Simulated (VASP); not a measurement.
# LaS in VASP: further runs

LaS is run at these levels: PBEsol; tasks: single point, relaxation of cell and atoms.

Program: VASP 6.6.1. These are calculated values, not measurements. Logs are shortened: lines on timing, memory, paths and dates and some standing lists are left out, and cuts for length are marked.

## (1) The cell of the first run

It takes space group Pm-3m (No. 221, cubic). The conventional cell has a = 3.518 Å, b = 3.518 Å, c = 3.518 Å, α = 90.00°, β = 90.00°, γ = 90.00°. Within 4.0 Å of La (site symmetry m-3m) lie 8 S at 3.05 Å and 6 La at 3.52 Å. Within 4.0 Å of S (site symmetry m-3m) lie 8 La at 3.05 Å and 6 S at 3.52 Å.

## (2) Single point, PBEsol

Contents of INCAR:

```
ALGO = Normal
EDIFF = 1E-7
ENCUT = 520
GGA = PS
ISIF = 2
ISMEAR = -1
LASPH = T
LCHARG = F
LREAL = F
LWAVE = F
NBANDS = 16
NELM = 80
PREC = Accurate
SIGMA = 0.1
```

Contents of KPOINTS:

```
k-points
0
Gamma
  7 7 7
```

Contents of POSCAR:

```
LaS
1.0
    3.5184234417      0.0000000000      0.0000000000
    0.0000000000      3.5184234417      0.0000000000
    0.0000000000      0.0000000000      3.5184234417
La S
1 1
Direct
    0.0000000000      0.0000000000      0.0000000000
    0.5000000000      0.5000000000      0.5000000000
```

Potentials or basis: VASP PAW PBE potentials, release 64 (La, S).

The run is started by

```console
> cat potpaw_PBE.64/La/POTCAR potpaw_PBE.64/S/POTCAR > POTCAR
> mpirun -np 1 vasp_std > vasp.out
```

OUTCAR:

```text
EDIFF = 1E-7
   ENCUT = 520
   GGA = PS
   ISIF = 2
   ISMEAR = -1
   LASPH = T
   LREAL = F
   NELM = 80
   PREC = Accurate

 ion  position               nearest neighbor table
   1  0.000  0.000  0.000-   2 3.05   2 3.05   2 3.05   2 3.05   2 3.05   2 3.05   2 3.05   2 3.05

   2  0.500  0.500  0.500-   1 3.05   1 3.05   1 3.05   1 3.05   1 3.05   1 3.05   1 3.05   1 3.05

  LATTYP: Found a simple cubic cell.
 ALAT       =     3.5184234417

  Lattice vectors:

 A1 = (   3.5184234417,   0.0000000000,   0.0000000000)
 A2 = (   0.0000000000,   3.5184234417,   0.0000000000)
 A3 = (   0.0000000000,   0.0000000000,   3.5184234417)

Analysis of symmetry for initial positions (statically):
=====================================================================
 Subroutine PRICEL returns:
 Original cell was already a primitive cell.

 Routine SETGRP: Setting up the symmetry group for a
 simple cubic supercell.

 Subroutine GETGRP returns: Found 48 space group operations
 (whereof 48 operations were pure point group operations)
 out of a pool of 48 trial point group operations.

The static configuration has the point symmetry O_h .

Analysis of symmetry for dynamics (positions and initial velocities):
=====================================================================
 Subroutine PRICEL returns:
 Original cell was already a primitive cell.

 Routine SETGRP: Setting up the symmetry group for a
 simple cubic supercell.

 Subroutine GETGRP returns: Found 48 space group operations
 (whereof 48 operations were pure point group operations)
 out of a pool of 48 trial point group operations.

The dynamic configuration has the point symmetry O_h .

 Subroutine INISYM returns: Found 48 space group operations
 (whereof 48 operations are pure point group operations),
 and found     1 'primitive' translations

----------------------------------------------------------------------------------------

                                     Primitive cell

  volume of cell :      43.5556

  direct lattice vectors                    reciprocal lattice vectors
     3.518423442  0.000000000  0.000000000     0.284218206  0.000000000  0.000000000
     0.000000000  3.518423442  0.000000000     0.000000000  0.284218206  0.000000000
     0.000000000  0.000000000  3.518423442     0.000000000  0.000000000  0.284218206

  length of vectors
     3.518423442  3.518423442  3.518423442     0.284218206  0.284218206  0.284218206

  position of ions in fractional coordinates (direct lattice)
     0.000000000  0.000000000  0.000000000
     0.500000000  0.500000000  0.500000000

  ion indices of the primitive-cell ions
   primitive index   ion index
                 1           1
                 2           2

----------------------------------------------------------------------------------------

 KPOINTS: k-points

Automatic generation of k-mesh.
 Grid dimensions read from file:
 generate k-points for:    7    7    7

 Generating k-lattice:

  Cartesian coordinates                     Fractional coordinates (reciprocal lattice)
     0.040602601  0.000000000  0.000000000     0.142857143  0.000000000  0.000000000
     0.000000000  0.040602601  0.000000000     0.000000000  0.142857143  0.000000000
     0.000000000  0.000000000  0.040602601     0.000000000  0.000000000  0.142857143

  Length of vectors
     0.040602601  0.040602601  0.040602601

  Shift w.r.t. Gamma in fractional coordinates (k-lattice)
     0.000000000  0.000000000  0.000000000

 Subroutine IBZKPT returns following result:
 ===========================================

 Found     20 irreducible k-points:

 Following reciprocal coordinates:
            Coordinates               Weight
  0.000000  0.000000  0.000000      1.000000
  0.142857  0.000000  0.000000      6.000000
  0.285714  0.000000  0.000000      6.000000
  0.428571  0.000000  0.000000      6.000000
  0.142857  0.142857  0.000000     12.000000
  0.285714  0.142857  0.000000     24.000000
[... 12 lines left out ...]
  0.428571  0.428571  0.285714     24.000000
  0.428571  0.428571  0.428571      8.000000
   k-points           NKPTS =     20   k-points in BZ     NKDIM =     20   number of bands    NBANDS=     16
   number of dos      NEDOS =    301   number of ions     NIONS =      2
   total plane-waves  NPLWV =  21952
   dimension x,y,z NGX =    28 NGY =   28 NGZ =   28
   dimension x,y,z NGXF=    56 NGYF=   56 NGZF=   56
   ions per type =               1   1
   NGX,Y,Z   is equivalent  to a cutoff of  13.23, 13.23, 13.23 a.u.
   NGXF,Y,Z  is equivalent  to a cutoff of  26.46, 26.46, 26.46 a.u.
 SYSTEM =  unknown system
   PREC   = accura    normal or accurate (medium, high low for compatibility)
   ISTART =      0    job   : 0-new  1-cont  2-samecut
   ICHARG =      2    charge: 1-file 2-atom 10-const
   ISPIN  =      1    spin polarized calculation?
   LNONCOLLINEAR =      F non collinear calculations
   LSORBIT =      F    spin-orbit coupling
   LASPH  =      T    aspherical Exc in radial PAW
   ENCUT  =  520.0 eV  38.22 Ry    6.18 a.u.   6.54  6.54  6.54*2*pi/ulx,y,z
   NELM   =     80;   NELMIN=  2; NELMDL= -5     # of ELM steps
   EDIFF  = 0.1E-06   stopping-criterion for ELM
   LREAL  =      F    real-space projection
   EDIFFG = 0.1E-05   stopping-criterion for IOM
   NSW    =      0    number of steps for IOM
   IBRION =     -1    ionic relax: 0-MD 1-quasi-New 2-CG
   NFREE  =      0    steps in history (QN), initial steepest desc. (CG)
   ISIF   =      2    stress and relaxation
   ISYM   =      2    0-nonsym 1-usesym 2-fastsym
   POTIM  = 0.5000    time-step for ionic-motion
   TEBEG  =    0.0;   TEEND  =   0.0 temperature during run
   PSTRESS=    0.0 pullay stress
   NELECT =      17.0000    total number of electrons
   NUPDOWN=      -1.0000    fix difference up-down
   EMIN   =  10.00;   EMAX   =-10.00  energy-range for DOS
   EFERMI =   0.00;   METHOD = LEGACY
   ISMEAR =    -1;   SIGMA  =   0.10  broadening in eV -4-tet -1-fermi 0-gaus
   EFERMI_NEDOS =   21; number of points for ismear=-14 and -15
   IALGO  =     38    algorithm
   IMIX   =      4    mixing-type and parameters
     AMIX     =   0.40;   BMIX     =  1.00
     AMIX_MAG =   1.60;   BMIX_MAG =  1.00
  volume/ion in A,a.u.               =      21.78       146.96
  Fermi-wavevector in a.u.,A,eV,Ry     =   1.196400  2.260868 19.475008  1.431373
  Thomas-Fermi vector in A             =   2.332341
   LORBIT       =      0    0 simple, 1 ext, 2 COOP (PROOUT), +10 PAW based schemes
   GGA     = PS    functional components
   LHFCALC =     F    Hartree Fock is set to
   AEXX    =    0.0000 exact exchange contribution
   IVDW    =     0    specifies the selected vdW correction
   LEPSILON=     F    determine dielectric tensor
   LRPA    =     F    only Hartree local field effects (RPA)
 non-spin polarized calculation
  energy-cutoff  :      520.00
  volume of cell :       43.56
 maximum number of plane-waves:      1189
 NGX is ok and might be reduce to    28
   NGX = 13   NGY = 13   NGZ = 13

 number of electron      16.9999999 magnetization

 Free energy of the ion-electron system (eV)
  ---------------------------------------------------
  ext. energy  EPLUGINS =         0.00000000
  ---------------------------------------------------
  free energy    TOTEN  =       -13.66877221 eV

  energy without entropy =      -13.62631251  energy(sigma->0) =      -13.64754236

 E-fermi :  10.3488     XC(G=0): -10.9857

 val. band max:       10.1768366100   @ k =   0.2857   0.1429   0.1429
 cond. band min:      10.3736312936   @ k =   0.4286   0.2857   0.0000
 fundamental gap:      0.1967946836
 Fermi energy:        10.3487611111

 k-point     1 :       0.0000    0.0000    0.0000
  band No.  band energies     occupation
      1     -22.7203      2.00000
      2      -5.9028      2.00000
      3      -5.9028      2.00000
      4      -5.9028      2.00000
      5      -3.7191      2.00000
      6       7.9181      2.00000
[... 8 lines left out ...]
     15      12.8914      0.00000
     16      12.8914      0.00000

 k-point     2 :       0.1429    0.0000    0.0000
  band No.  band energies     occupation
      1     -22.6921      2.00000
      2      -6.3982      2.00000
      3      -5.8687      2.00000
      4      -5.8687      2.00000
      5      -3.2948      2.00000
      6       6.8279      2.00000
[... 8 lines left out ...]
     15      12.7930      0.00000
     16      12.7930      0.00000

 k-point     3 :       0.2857    0.0000    0.0000
  band No.  band energies     occupation
      1     -22.6276      2.00000
      2      -7.2045      2.00000
      3      -5.7903      2.00000
      4      -5.7903      2.00000
      5      -2.5866      2.00000
      6       5.3578      2.00000
[... 8 lines left out ...]
     15      12.7051      0.00000
     16      12.7051      0.00000

 k-point     4 :       0.4286    0.0000    0.0000
  band No.  band energies     occupation
      1     -22.5747      2.00000
      2      -7.7189      2.00000
      3      -5.7257      2.00000
      4      -5.7257      2.00000
      5      -2.0745      2.00000
      6       4.3735      2.00000
[... 8 lines left out ...]
     15      12.7039      0.00000
     16      12.7039      0.00000
[... 248 lines left out ...]
 k-point    18 :       0.4286    0.2857    0.2857
  band No.  band energies     occupation
      1     -22.4067      2.00000
      2      -7.0691      2.00000
      3      -6.5243      2.00000
      4      -6.4252      2.00000
      5      -2.6319      2.00000
      6       5.0421      2.00000
[... 8 lines left out ...]
     15      12.6153      0.00000
     16      12.8628      0.00000

 k-point    19 :       0.4286    0.4286    0.2857
  band No.  band energies     occupation
      1     -22.3598      2.00000
      2      -6.9111      2.00000
      3      -6.8710      2.00000
      4      -6.3815      2.00000
      5      -2.6831      2.00000
      6       4.8006      2.00000
[... 8 lines left out ...]
     15      12.6125      0.00000
     16      13.2756      0.00000

 k-point    20 :       0.4286    0.4286    0.4286
  band No.  band energies     occupation
      1     -22.3137      2.00000
      2      -6.7976      2.00000
      3      -6.7683      2.00000
      4      -6.7683      2.00000
      5      -2.4983      2.00000
      6       4.3435      2.00000
[... 8 lines left out ...]
     15      12.5954      0.00000
     16      14.7009      0.00000

------------------------ aborting loop because EDIFF is reached ----------------------------------------

  FORCE on cell =-STRESS in cart. coord.  units (eV):
  Direction    XX          YY          ZZ          XY          YZ          ZX
  --------------------------------------------------------------------------------------
  -------------------------------------------------------------------------------------
  Total       -0.0135962     -0.0135962     -0.0135962     -0.0000000     -0.0000000     -0.0000000
  in kB       -0.5001312     -0.5001312     -0.5001312     -0.0000000     -0.0000000     -0.0000000
  external PRESSURE =      -0.5001312 kB  Pullay stress =       0.0000000 kB

 VOLUME and BASIS-vectors are now :
 -----------------------------------------------------------------------------
  energy-cutoff  :      520.00
  volume of cell :       43.56
      direct lattice vectors                 reciprocal lattice vectors
     3.518423442  0.000000000  0.000000000     0.284218206  0.000000000  0.000000000
     0.000000000  3.518423442  0.000000000     0.000000000  0.284218206  0.000000000
     0.000000000  0.000000000  3.518423442     0.000000000  0.000000000  0.284218206

 POSITION                                       TOTAL-FORCE (eV/Angst)
 -----------------------------------------------------------------------------------
      0.00000      0.00000      0.00000         0.000000      0.000000      0.000000
      1.75921      1.75921      1.75921         0.000000      0.000000      0.000000
 -----------------------------------------------------------------------------------
    total drift:                                0.000000      0.000000      0.000000

  FREE ENERGIE OF THE ION-ELECTRON SYSTEM (eV)
  ---------------------------------------------------
  free  energy   TOTEN  =       -13.6687722130 eV

  energy  without entropy=      -13.6263125084  energy(sigma->0) =      -13.64754236
```

Wall time 14 s (1 thread of Intel Xeon Platinum 8488C (Sapphire Rapids), shared host); peak memory 0.17 GiB.

Results:

```yaml
Free_energy: -13.6688 eV
Pressure: -0.1 GPa
Band_gap_on_the_k_mesh: zero (an odd number of electrons leaves a band half filled)
```

Caveat: the PAW data sets were made with another functional, which shifts forces and pressure a little; spin-orbit coupling is left out, which moves the levels of the heavy elements.

(Continued in part 2 of 2.)
